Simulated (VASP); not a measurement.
Consider the following.

```yaml
crystal:
  lattice:
    - [0.00000, 2.91167, 2.91167]
    - [2.91167, 0.00000, 2.91167]
    - [2.91167, 2.91167, 0.00000]
  atoms:
    - { symbol: Ce, position: [0.50000, 0.50000, 0.50000] }
    - { symbol: As, position: [0.00000, 0.00000, 0.00000] }
```

Computed with LDA (Ceperley-Alder, Perdew-Zunger), VASP's LDA PAW potentials (set 64) (plane waves; VASP 6.6.1). Numerical set-up: 530 eV cut-off, 10×10×10 Γ-centred mesh, first-order Methfessel-Paxton smearing of 0.10 eV, potentials Ce As.

Finite-difference elastic constants of metals are sensitive to mesh and smearing; shear constants can be off by tens of GPa.

**Question.** Give the elastic stiffness tensor with the ions relaxed (GPa, in the frame of the cell).

**Answer.** 
|  | xx | yy | zz | yz | xz | xy |
|---|---|---|---|---|---|---|
| xx | 234 | 18.8 | 18.8 | 0.0 | 0.0 | 0.0 |
| yy | 18.8 | 234 | 18.8 | 0.0 | 0.0 | 0.0 |
| zz | 18.8 | 18.8 | 234 | 0.0 | 0.0 | 0.0 |
| yz | 0.0 | 0.0 | 0.0 | 27.4 | 0.0 | 0.0 |
| xz | 0.0 | 0.0 | 0.0 | 0.0 | 27.4 | 0.0 |
| xy | 0.0 | 0.0 | 0.0 | 0.0 | 0.0 | 27.4 |

**Question.** What does the run give for the Hill bulk modulus, Hill shear modulus, Young's modulus, Poisson's ratio?

**Answer.** 
| Item | Value |
|---|---|
| Hill bulk modulus | 906 kbar |
| Hill shear modulus | 49.3 GPa |
| Young's modulus | 125 GPa |
| Poisson's ratio | 0.270 |

The structure comes from a computed database's CeAs entry (Fm-3m); how it stands against other phases isn't given here. It was relaxed first, which changed the volume by -12 %. The run is not spin-polarised, so no magnetic state was tried. The electron count is odd and the run is not spin-polarised, which forces a metal.
